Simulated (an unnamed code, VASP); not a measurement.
## Zn5Se2S3 in two plane-wave programs

Aim: how closely do two programs agree when they are given the same cell, functional and k mesh? The cell is invented: As first built, before any earlier steps moved the atoms (in the runner's words): Se for half of the S in the ZnS structure of space group R3m. It may not be a known or stable phase. The cell is taken from a series of runs on this material, whose earlier steps may have relaxed, scaled, displaced or heated it; both programs get it as it stands.

Program: the unnamed code. Level of theory: plane waves, with VASP 6.6.1 beside it; single point at PBE and single point at LDA. Results are calculated unless marked as measured.

## 1. Starting point

The structure is trigonal, space group R3m (No. 160). The conventional cell has a = 3.928 Å, b = 3.928 Å, c = 48.295 Å, α = 90.00°, β = 90.00°, γ = 120.00°. Nearest to Zn lie 4 Se at 2.44 to 2.47 Å. Zn has 3 S at 2.39 Å and 1 Se at 2.48 Å nearest. Nearest to Zn lie 4 S at 2.37 to 2.39 Å. Zn has 1 S at 2.36 Å and 3 Se at 2.44 Å nearest. Zn has 4 S at 2.36 to 2.39 Å nearest. S has 4 Zn at 2.36 to 2.39 Å nearest. It derives from ZnS. As first built, before any earlier steps moved the atoms (in the runner's words): Se for half of the S in the ZnS structure of space group R3m. Farther neighbours and most contacts between anions are not listed.

## 2. VASP: single point, PBE

With cell and atoms fixed, the geometry can't cause a difference; cores, projectors, grids and the points listed under the comparison can.

Lines of VASP's logs that name or quote its potential files are left out.

INCAR

```
SYSTEM = Zn5Se2S3
PREC = Accurate
ENCUT = 400
EDIFF = 1E-06
NELM = 120
ISMEAR = 0
SIGMA = 0.01
LREAL = .FALSE.
ALGO = Normal
GGA = PE
NBANDS = 55
LORBIT = 11
LWAVE = .FALSE.
LCHARG = .FALSE.
ISIF = 2
LASPH = .TRUE.
GGA_COMPAT = .FALSE.
EFERMI = MIDGAP
KPAR = 2
```

POSCAR

```
Zn5Se2S3
1.0
    3.9275347800      0.0000000000      0.0000000000
    1.9637673900      3.4013448940      0.0000000000
    1.9637673900     -1.1337816310     16.0982367330
Zn S Se
5 3 2
Direct
    0.2002885778      0.3998557111      0.1995671333
    0.7265703852      0.1367148074      0.4101444222
    0.9310768234      0.5344615883      0.6033847649
    0.0071326572      0.9964336714      0.9893010142
    0.4688484738      0.2655757631      0.7967272893
    0.1047391220      0.9476304390      0.8428913170
    0.5666882214      0.2166558893      0.6499676679
    0.0291007720      0.4854496140      0.4563488420
    0.3027578948      0.3486210526      0.0458631578
    0.8294790724      0.0852604638      0.2557813914
```

KPOINTS

```
Automatic mesh
0
Gamma
8 8 8
0 0 0
```

PAW data sets: Zn, S and Se (PBE family, release 64).

Launch:

```sh
> mpirun -np 2 vasp_std
```

Numbers of over 12 decimals in the logs are rounded to 6 here.

What it wrote:

```text
[banner, memory and clock lines left out]
running    2 mpi-ranks, on    1 nodes
 distrk:  each k-point on    1 cores,    2 groups
 distr:  one band on    1 cores,    1 groups

 POSCAR found type information on POSCAR ZnS Se
 POSCAR found :  3 types and      10 ions
 LDA part: xc-table for (Slater+PW92), standard interpolation
 POSCAR, INCAR and KPOINTS ok, starting setup
 FFT: planning ... GRIDC
 FFT: planning ... GRID_SOFT
 FFT: planning ... GRID
 WAVECAR not read
 entering main loop
       N       E                     dE             d eps       ncg     rms          rms(c)
DAV:   1     0.666733552112E+03    0.66673E+03   -0.34942E+04  7150   0.161E+03
DAV:   2     0.580367134098E+02   -0.60870E+03   -0.58640E+03  7182   0.395E+02
DAV:   3    -0.301520670428E+02   -0.88189E+02   -0.86846E+02  7955   0.143E+02
DAV:   4    -0.342855967643E+02   -0.41335E+01   -0.41145E+01  8427   0.316E+01
DAV:   5    -0.343475344279E+02   -0.61938E-01   -0.61904E-01  8285   0.387E+00    0.129E+01
DAV:   6    -0.324365995469E+02    0.19109E+01   -0.41679E+00 10537   0.394E+01    0.998E+00
DAV:   7    -0.325364124283E+02   -0.99813E-01   -0.48417E+00  8096   0.794E+00    0.371E+00
DAV:   8    -0.324684852853E+02    0.67927E-01   -0.31446E-01  9361   0.535E+00    0.127E+00
DAV:   9    -0.324690334902E+02   -0.54820E-03   -0.91437E-02  9516   0.322E+00    0.560E-01
DAV:  10    -0.324691918395E+02   -0.15835E-03   -0.75712E-03  8475   0.140E+00    0.345E-01
DAV:  11    -0.324693333959E+02   -0.14156E-03   -0.11752E-03  8410   0.235E-01    0.288E-01
DAV:  12    -0.324696722140E+02   -0.33882E-03   -0.39392E-04  8602   0.289E-01    0.769E-02
DAV:  13    -0.324697954817E+02   -0.12327E-03   -0.31337E-04  8214   0.121E-01    0.450E-02
DAV:  14    -0.324697981285E+02   -0.26468E-05   -0.34157E-05  8531   0.508E-02    0.365E-02
DAV:  15    -0.324698017551E+02   -0.36267E-05   -0.18351E-05  8396   0.580E-02    0.126E-02
DAV:  16    -0.324698018681E+02   -0.11302E-06   -0.94461E-06  9327   0.505E-02
   1 F= -.32469802E+02 E0= -.32469802E+02  d E =0.000000E+00
```

OUTCAR, selected parts (step 2):

```text
ion  position               nearest neighbor table
   1  0.200  0.400  0.200-  10 2.44  10 2.44  10 2.44   9 2.47
   2  0.727  0.137  0.410-   8 2.39   8 2.39   8 2.39  10 2.48
   3  0.931  0.534  0.603-   8 2.37   7 2.39   7 2.39   7 2.39
   4  0.007  0.996  0.989-   6 2.36   9 2.44   9 2.44   9 2.44
   5  0.469  0.266  0.797-   7 2.36   6 2.39   6 2.39   6 2.39
   6  0.105  0.948  0.843-   4 2.36   5 2.39   5 2.39   5 2.39
   7  0.567  0.217  0.650-   5 2.36   3 2.39   3 2.39   3 2.39
   8  0.029  0.485  0.456-   3 2.37   2 2.39   2 2.39   2 2.39
   9  0.303  0.349  0.046-   4 2.44   4 2.44   4 2.44   1 2.47
  10  0.829  0.085  0.256-   1 2.44   1 2.44   1 2.44   2 2.48

  LATTYP: Found a trigonal (rhomboedric) cell.
 ALAT       =    16.2571543962
 COS(alpha) =     0.9708175989

 Subroutine GETGRP returns: Found  6 space group operations
 (whereof  6 operations were pure point group operations)

The static configuration has the point symmetry C_3v.

 Found     65 irreducible k-points:

   k-points           NKPTS =     65   k-points in BZ     NKDIM =     65   number of bands    NBANDS=     55

   dimension x,y,z NGX =    28 NGY =   28 NGZ =  108
   dimension x,y,z NGXF=    56 NGYF=   56 NGZF=  216

   ENCUT  =  400.0 eV  29.40 Ry    5.42 a.u.   6.40  6.40 26.51*2*pi/ulx,y,z

   NELECT =      90.0000    total number of electrons

 k-points in reciprocal lattice and weights: Automatic mesh
   0.00000000  0.00000000  0.00000000       0.002
   0.12500000  0.00000000  0.00000000       0.012
   0.25000000  0.00000000  0.00000000       0.012
   0.37500000  0.00000000 -0.00000000       0.012
   0.50000000  0.00000000  0.00000000       0.006
   0.00000000  0.12500000  0.00000000       0.012
   0.25000000  0.12500000  0.00000000       0.023
   0.37500000  0.12500000 -0.00000000       0.023
   0.50000000  0.12500000  0.00000000       0.023
[...]
-0.12500000  0.12500000  0.37500000       0.012
   0.00000000  0.00000000  0.50000000       0.002

 average (electrostatic) potential at core
       1 -36.7143       2 -36.8471       3 -36.8543       4 -36.7187       5 -36.8549
       6 -89.1837       7 -89.1794       8 -89.1633       9 -55.5797      10 -55.5651

 E-fermi :   2.6454

 k-point     1 :       0.0000    0.0000    0.0000
  band No.  band energies     occupation
    ...
     41       1.5707      2.00000
     42       1.5749      2.00000
     43       1.5749      2.00000
     44       1.9714      2.00000
     45       1.9714      2.00000
     46       3.3195      0.00000
     47       4.3336      0.00000
     48       4.4871      0.00000
     49       4.8470      0.00000
     50       4.9621      0.00000
    ...

 k-point     2 :       0.1250    0.0000    0.0000
  band No.  band energies     occupation
    ...
     41       1.0350      2.00000
     42       1.0925      2.00000
     43       1.3785      2.00000
     44       1.4487      2.00000
     45       1.8095      2.00000
     46       4.1755      0.00000
     47       4.9636      0.00000
     48       5.0972      0.00000
     49       5.4220      0.00000
     50       5.6719      0.00000
    ...

 k-point     3 :       0.2500    0.0000    0.0000
  band No.  band energies     occupation
    ...
     41       0.6468      2.00000
     42       0.6509      2.00000
     43       0.9945      2.00000
     44       1.0431      2.00000
     45       1.4405      2.00000
     46       5.0250      0.00000
     47       5.2384      0.00000
     48       5.4642      0.00000
     49       5.6571      0.00000
     50       5.9470      0.00000
    ...

  Total       -0.0795161     -0.0795161     -0.0312283      0.0000000     -0.0000000      0.0000000
  in kB       -0.5924020     -0.5924020     -0.2326539      0.0000000     -0.0000000      0.0000000
  external PRESSURE =      -0.4724860 kB  Pullay stress =       0.0000000 kB

  energy-cutoff  :      400.00
  volume of cell :      215.05
      direct lattice vectors                 reciprocal lattice vectors
     3.927534780  0.000000000  0.000000000     0.254612640 -0.147000676 -0.041412403
     1.963767390  3.401344894  0.000000000     0.000000000  0.294001353  0.020706201
     1.963767390 -1.133781631 16.098236733     0.000000000  0.000000000  0.062118604

 POSITION                                       TOTAL-FORCE (eV/Angst)
 -----------------------------------------------------------------------------------
      1.96377      1.13378      3.21268        -0.000000      0.000000      0.003898
      3.92753      0.00000      6.60260        -0.000000      0.000000      0.006573
      5.89130      1.13378      9.71343        -0.000000     -0.000000     -0.001056
      3.92753      2.26756     15.92600         0.000000     -0.000000     -0.011631
      3.92753      0.00000     12.82590        -0.000000     -0.000000     -0.005745
      3.92753      2.26756     13.56906        -0.000000     -0.000000     -0.000459
      3.92753      0.00000     10.46333        -0.000000      0.000000      0.004065
      1.96377      1.13378      7.34641        -0.000000      0.000000      0.001685
      1.96377      1.13378      0.73832         0.000000      0.000000      0.004503
      3.92753      0.00000      4.11763         0.000000     -0.000000     -0.001834
 -----------------------------------------------------------------------------------
    total drift:                               -0.000043      0.000030      0.002344

  FREE ENERGIE OF THE ION-ELECTRON SYSTEM (eV)
  ---------------------------------------------------
  free  energy   TOTEN  =       -32.4698018681 eV

  energy  without entropy=      -32.4698018681  energy(sigma->0) =      -32.46980187

 total charge
# of ion       s       p       d       tot
------------------------------------------
    1        0.534   0.451   9.786  10.770
    2        0.507   0.423   9.791  10.721
    3        0.506   0.432   9.794  10.731
    4        0.531   0.459   9.789  10.779
    5        0.506   0.433   9.795  10.734
    6        1.317   2.410   0.000   3.727
    7        1.317   2.411   0.000   3.728
    8        1.318   2.409   0.000   3.727
    9        1.436   2.436   0.030   3.902
   10        1.436   2.435   0.030   3.902
--------------------------------------------------
tot          9.408  14.299  49.015  72.722

[... 3 further parts left out ...]
```

The run ends at a pressure of -0.05 GPa, with forces up to 0.012 eV/Å.

## 3. The unnamed code: single point, PBE

The unnamed code runs on its default PAW (the set named soft_2) files.

The same cell, functional and mesh now go to the unnamed code, which takes its cutoff from its data sets.

input.yaml

```yaml
crystal:
  lattice:
    - [3.92753478, 0.0, 0.0]
    - [1.96376739, 3.401344894, 0.0]
    - [1.96376739, -1.133781631, 16.098236733]
  atoms:
    - { symbol: Zn, position: [0.2002885778, 0.3998557111, 0.1995671333] }
    - { symbol: Zn, position: [0.7265703852, 0.1367148074, 0.4101444222] }
    - { symbol: Zn, position: [0.9310768234, 0.5344615883, 0.6033847649] }
    - { symbol: Zn, position: [0.0071326572, 0.9964336714, 0.9893010142] }
    - { symbol: Zn, position: [0.4688484738, 0.2655757631, 0.7967272893] }
    - { symbol: S, position: [0.104739122, 0.947630439, 0.842891317] }
    - { symbol: S, position: [0.5666882214, 0.2166558893, 0.6499676679] }
    - { symbol: Se, position: [0.3027578948, 0.3486210526, 0.0458631578] }
    - { symbol: S, position: [0.029100772, 0.485449614, 0.456348842] }
    - { symbol: Se, position: [0.8294790724, 0.0852604638, 0.2557813914] }
kpoints:
  mp_grid: { grid: [8, 8, 8] }
scf:
  occupations: { method: fixed }
hamiltonian:
  xc: pbe
output:
  eigenvalues: true
  transmission: { leads: [[0, 0]], kmesh: [12, 12], e_range: [0.68, 0.69], de: 0.05 }
```

Launch:

```sh
> dft run input.yaml --threads 2 --pin off --max-ram 4096MiB --backend cpu --events-out ev --progress --plain --runs-dir out
```

What it wrote:

```text
Engine: dft, aarch64-unknown-linux-gnu
Pseudopotentials: kind: paw
Pseudopotential: Zn, paw, valence charge 12, recommended cutoff 420 eV (normal), Zn.paw
Pseudopotential: S, paw, valence charge 6, recommended cutoff 420 eV (normal), S.paw
Pseudopotential: Se, paw, valence charge 16, recommended cutoff 420 eV (normal), Se.paw
Functional definition: PBE
  parameter kappa = 0.804
  parameter beta = 0.066725
  exchange = pbe_x(kappa = kappa, mu = beta*pi^2/3)
  correlation = pbe_c(beta = beta)
Crystal: 10 atoms, lattice volume = 215.055 Å³
Basis set: ecut = 420 eV, 4247 PW (Γ)
Bands: 66, of which v1, the nominal top of the filled ones, is band 55 counted from 1 (54 counted from 0)
Symmetry: 6 space group operations
Space group: R3m (ITA 160), of the structure as read, at distance tolerance 6.0e-5 Å
k-points: 65 of 512 (time reversal used)
Non-local potential: Zn, projectors of the file, l = 0: 2, l = 1: 2, l = 2: 3, l = 3: 1
Non-local potential: S, projectors of the file, l = 0: 2, l = 1: 2, l = 2: 2
Non-local potential: Se, projectors of the file, l = 0: 2, l = 1: 2, l = 2: 3, l = 3: 1
PAW form: soft (Blöchl's): semilocal exchange-correlation on the pseudo side does not see the compensation charge
PAW one-centre angular grid: Zn, 590 points (default); XC on 64 Gauss nodes
PAW one-centre angular grid: S, 110 points (default); XC on 64 Gauss nodes
PAW one-centre angular grid: Se, 590 points (default); XC on 64 Gauss nodes
Initial density: superposition of atomic densities (neutral atoms: chi_scale 0, normalization atom), corrected by the library's trained network
Initial wavefunctions: pseudopotential atomic-orbital guess
Functional: x = pbe(κ = 0.804, μ = 0.219515), c = pbe(β = 0.066725)
SCF iter   1: F=—  HF=-30247.132732 eV  |F-HF|=—  |Δ(HF+E_count)|=         —  Δρ=6.95e-4  dr2=2.95e-3  ethr=1.77e-3  ⟨swp⟩=5.0  Hψ=15098  notcnv=0  defer=541
preconditioner: auto → Resta (q_TF=auto, 2.440 Å⁻¹)  ε∞=6.2  [insulator: Δε(μ)=1.367 eV  Ē_g=10.559 eV  n_scr=60 (ndim 8)  ℏωp=24.0 eV  f_vac=0.070  ε∞_Penn≈6.2]
SCF iter   2: F=—  HF=-30247.132221 eV  |F-HF|=—  |Δ(HF+E_count)|=   5.11e-4  Δρ=4.13e-4  dr2=8.93e-4  ethr=2.68e-6  ⟨swp⟩=2.0  Hψ=8648  notcnv=0  defer=585
SCF iter   3: F=—  HF=-30247.132316 eV  |F-HF|=—  |Δ(HF+E_count)|=   9.55e-5  Δρ=2.54e-4  dr2=1.17e-4  ethr=8.11e-7  ⟨swp⟩=2.0  Hψ=7651  notcnv=0  defer=585
SCF iter   4: F=—  HF=-30247.132236 eV  |F-HF|=—  |Δ(HF+E_count)|=   8.03e-5  Δρ=9.24e-5  dr2=3.23e-5  ethr=1.07e-7  ⟨swp⟩=2.0  Hψ=7523  notcnv=0  defer=459
SCF iter   5: F=—  HF=-30247.132317 eV  |F-HF|=—  |Δ(HF+E_count)|=   8.16e-5  Δρ=6.55e-5  dr2=1.07e-5  ethr=2.94e-8  ⟨swp⟩=2.0  Hψ=7523  notcnv=0  defer=363
SCF iter   6: F=—  HF=-30247.132314 eV  |F-HF|=—  |Δ(HF+E_count)|=   3.66e-6  Δρ=1.94e-5  dr2=1.18e-6  ethr=9.71e-9  ⟨swp⟩=2.0  Hψ=7523  notcnv=0  defer=364
SCF iter   7: F=—  HF=-30247.132314 eV  |F-HF|=—  |Δ(HF+E_count)|=   2.06e-7  Δρ=7.21e-6  dr2=1.50e-7  ethr=1.07e-9  ⟨swp⟩=2.0  Hψ=7523  notcnv=0  defer=365
SCF iter   8: F=-30247.132314 eV  HF=-30247.132314 eV  |F-HF|=1.62e-8  |Δ(HF+E_count)|=   1.49e-7  Δρ=3.43e-6  dr2=2.06e-8  ethr=9.09e-11  ⟨swp⟩=11.9  Hψ=18371  notcnv=0
SCF 1 converged in 8 iterations: F = -30247.132314 eV  dr2 = 2.06e-8
  greatest PAW one-centre occupation: 1.000 electrons in one spin orbital (limit 2), on the Se atom at site 9 (counted from 0), in its partial waves of l = 2
transmission: 80 of 380 steps passed
transmission: 160 of 380 steps passed
[...]
transmission: 380 of 380 steps passed
SCF converged after 8 iterations
Free energy (F): -30247.132314 eV
Harris-Foulkes:  -30247.132314 eV  (|F-HF|=1.62e-8)
Internal energy: -30247.132314 eV  (E = F + TS)
E sigma→0 (E₀):  -30247.132314 eV
Fermi energy:    6.180061 eV
--- Per-component energies (eV) ---
  E_band       = -780.209712
  E_kinetic    = 1211.877143
  E_local      = -17069.486569  (includes V_loc(G=0)·N_el)
  E_nonlocal   = 1966.302406
  E_hartree    = 7697.080052
  E_xc         = -1184.243243
  E_vxc        = -716.615678  (∫ρ·V_xc dr)
  E_paw        = -14766.017536  (= ΣΔE_a)
  E_vpaw       = -1566.441516  (= ΣTr[D̂ρ^β])
  E_aug_tail   = -0.002916  (compensation charges beyond the density's cutoff)
  E_ewald      = -8102.641650
  E_smearing   = -0.000000  (= −TS)
  E_closure    = 0.000000  (closes the sum)
  Σ components = -30247.132314   (vs F -30247.132314, Δ=0.00e0)
--- Band table (eV; the first three rows and the last of 65) ---
  k-point 0: bands = [... 51 lower, 5.7841, 5.7841, 6.1801, 6.1801, 7.5303, 8.5453, 8.7003, 9.0552, ... 7 higher]
  k-point 1: bands = [... 51 lower, 5.7871, 5.7871, 6.1791, 6.1791, 7.5966, 8.5423, 8.6824, 9.0218, ... 7 higher]
  k-point 2: bands = [... 51 lower, 5.7940, 5.7940, 6.1769, 6.1769, 7.7665, 8.5296, 8.6145, 8.9700, ... 7 higher]
  k-point 64: bands = [... 51 lower, 4.0546, 4.2798, 4.4500, 4.5203, 9.9396, 10.1882, 10.2838, 10.5433, ... 7 higher]
--- Transmission ---
  basis      : 121 plane waves across, 20 finite elements along
  points     : 19, standing for a mesh of 12 x 12
  energies   : 1 from 0.680000 to 0.680000 eV about the Fermi level; the leads are filled to 0.675137 eV, and channels, transmission and decay are at 0.680000 eV
  crystal 0  : Zn5S3Se2, at the sites [0, 0], period 16.0982 Å: whole cells are its period
    offset         : up to 0.0000 Å between an atom of the period and one for which it stands
    channels       : 0.000000e0 a spin
    conductance    : none, crystal 0 has no channel at the energies, or these end too early or step too widely for 300 K: set another output.transmission.e_range or a lower de, or, where they end at an eighth of basis.ecutwfc, a higher one
    slowest decay  : 0.1158 /Å at (0.0000, 0.0000)
```

The job ended after 53 s (2 threads of Arm Neoverse V2, shared host; peak memory 0.86 GiB).

The column dr2 measures how far the density is from self-consistency, as an energy; F and HF (Harris–Foulkes) agree once it is small.

## 4. Differences

Known differences besides the potentials themselves: fixed occupations in the unnamed code, narrow Gaussian smearing in VASP; the data sets differ in valence electrons: 110 a cell in the unnamed code, 90 in VASP; the data sets hold 110 valence electrons in the unnamed code (default PAW (the set named soft_2) files) and 90 in VASP; the cutoff is 420 eV in the unnamed code and 400 eV in VASP. Total energies have different zeros and are not compared.

Compared:

```csv
quantity,unnamed code,VASP,difference
gap on the k mesh (eV),1.350,1.348,+0.002
```

A gap on the mesh is an upper bound, since the band edges may lie between its points.

(Part 1 of 2 ends here.)

[Lines on the potential files, build, host, timing and source positions are cut from VASP's logs without a mark.]

[Logs are printed without paths, hosts, clocks, repeated set-up lines and the standing remarks that a program may print on its own settings, such as how far it seeks lower states.]

[Hosts, paths, dates, database ids (printed as entryN), source tags and the programs' standing remarks are cut or masked in the printed files.]
